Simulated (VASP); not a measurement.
Computed with PBE GGA, VASP's PBE PAW potentials (set 64) (plane waves; VASP 6.6.1).

VASP ran on this input.

File POSCAR:
```
MgO
1
    0.0000000000     2.0548500000     2.0548500000
    2.0548500000     0.0000000000     2.0548500000
    2.0548500000     2.0548500000     0.0000000000
Mg O
1 1
Direct
  0.0000000000   0.0000000000   0.0000000000
  0.5000000000   0.5000000000   0.5000000000
```

**KPOINTS**
```
Automatic mesh
0
Gamma
3 3 3
0 0 0
```

### INCAR
```
SYSTEM = MgO
PREC = Accurate
ENCUT = 240
EDIFF = 1E-03
NELM = 100
ALGO = Normal
LREAL = .FALSE.
LASPH = .TRUE.
ISMEAR = 0
SIGMA = 0.01
GGA = PE
LWAVE = .FALSE.
LCHARG = .FALSE.
ISIF = 2
```

POTCAR, in this order: Mg O (PBE.64 set). Program: vasp_std.

The resulting files:

File OSZICAR:
```
       N       E                     dE             d eps       ncg     rms          rms(c)
DAV:   1     0.331408284809E+01    0.33141E+01   -0.34218E+03    72   0.454E+02
DAV:   2    -0.125305381869E+02   -0.15845E+02   -0.15845E+02    88   0.101E+02
DAV:   3    -0.126020615375E+02   -0.71523E-01   -0.71523E-01    72   0.793E+00
DAV:   4    -0.126021228771E+02   -0.61340E-04   -0.61340E-04    88   0.223E-01
DAV:   5    -0.126021228797E+02   -0.25797E-08   -0.25800E-08    40   0.180E-03    0.599E+00
DAV:   6    -0.118983810387E+02    0.70374E+00   -0.22301E+00    64   0.956E+00    0.334E+00
DAV:   7    -0.118131907701E+02    0.85190E-01   -0.88976E-02    64   0.199E+00    0.168E+00
DAV:   8    -0.117923478293E+02    0.20843E-01   -0.88848E-03    64   0.109E+00    0.720E-02
DAV:   9    -0.117924401313E+02   -0.92302E-04   -0.20025E-04    32   0.108E-01
   1 F= -.11792440E+02 E0= -.11792440E+02  d E =-.992187E-63
```

**OUTCAR**
```
------------------------ aborting loop because EDIFF is reached ----------------------------------------
  FORCE on cell =-STRESS in cart. coord.  units (eV):
  Direction    XX          YY          ZZ          XY          YZ          ZX
  --------------------------------------------------------------------------------------
  Total      -10.2380386    -10.2380386    -10.2380386     -0.0000000     -0.0000000     -0.0000000
  in kB     -945.2723988   -945.2723988   -945.2723988     -0.0000000     -0.0000000     -0.0000000
  external PRESSURE =    -945.2723988 kB  Pullay stress =       0.0000000 kB
  volume of cell :       17.35
      direct lattice vectors                 reciprocal lattice vectors
     0.000000000  2.054850000  2.054850000    -0.243326764  0.243326764  0.243326764
     2.054850000  0.000000000  2.054850000     0.243326764 -0.243326764  0.243326764
     2.054850000  2.054850000  0.000000000     0.243326764  0.243326764 -0.243326764
  FREE ENERGIE OF THE ION-ELECTRON SYSTEM (eV)
  ---------------------------------------------------
  free  energy   TOTEN  =       -11.7924401313 eV

  energy  without entropy=      -11.7924401313  energy(sigma->0) =      -11.79244013
```
(Selected blocks of OUTCAR.)

### OUTCAR
```
 val. band max:        3.8510446492   @ k =   0.0000   0.0000   0.0000

 cond. band min:       8.9869531499   @ k =   0.0000   0.0000   0.0000


 Fermi energy:         3.9683733334

 k-point     1 :       0.0000    0.0000    0.0000
  band No.  band energies     occupation
      1     -14.3362      2.00000
      2       3.8510      2.00000
      3       3.8510      2.00000
      4       3.8510      2.00000
      5       8.9870      0.00000
      6      20.0717      0.00000
      7      20.0717      0.00000
      8      20.0717      0.00000

 k-point     2 :       0.3333    0.0000    0.0000
  band No.  band energies     occupation
      1     -13.3608      2.00000
      2      -0.1710      2.00000
      3       3.0865      2.00000
      4       3.0866      2.00000
      5      11.9365      0.00000
      6      17.0551      0.00000
      7      21.1320      0.00000
      8      21.1320      0.00000

 k-point     3 :       0.3333    0.3333    0.0000
  band No.  band energies     occupation
      1     -13.1140      2.00000
      2       0.0786      2.00000
      3       2.5983      2.00000
      4       2.5983      2.00000
      5      13.9343      0.00000
      6      13.9667      0.00000
      7      18.6662      0.00000
      8      23.3082      0.00000

 k-point     4 :      -0.3333    0.3333    0.0000
  band No.  band energies     occupation
      1     -12.7100      2.00000
      2       0.2313      2.00000
      3       0.4660      2.00000
      4       2.6610      2.00000
      5      14.5845      0.00000
      6      16.9539      0.00000
      7      17.4199      0.00000
      8      22.7765      0.00000
```

At this cut-off the stress carries a large Pulay error, which pulls relaxed volumes low. It even gives the pressure the wrong sign here: a compressed cell should push outwards.

The structure is rock-salt MgO from a computed database's entry, with the cell scaled to below its equilibrium volume; how it stands against other phases isn't given here. The cell was not relaxed at this level. The k-mesh is coarse (spacing up to 0.88 per Å, 2π included), so the numbers may not be converged in it. The run is one of a series of settings (EDIFF = 1E-03, ENCUT = 240, KPOINTS 3×3×3 Γ-centred mesh against the base run), some of them coarse on purpose.
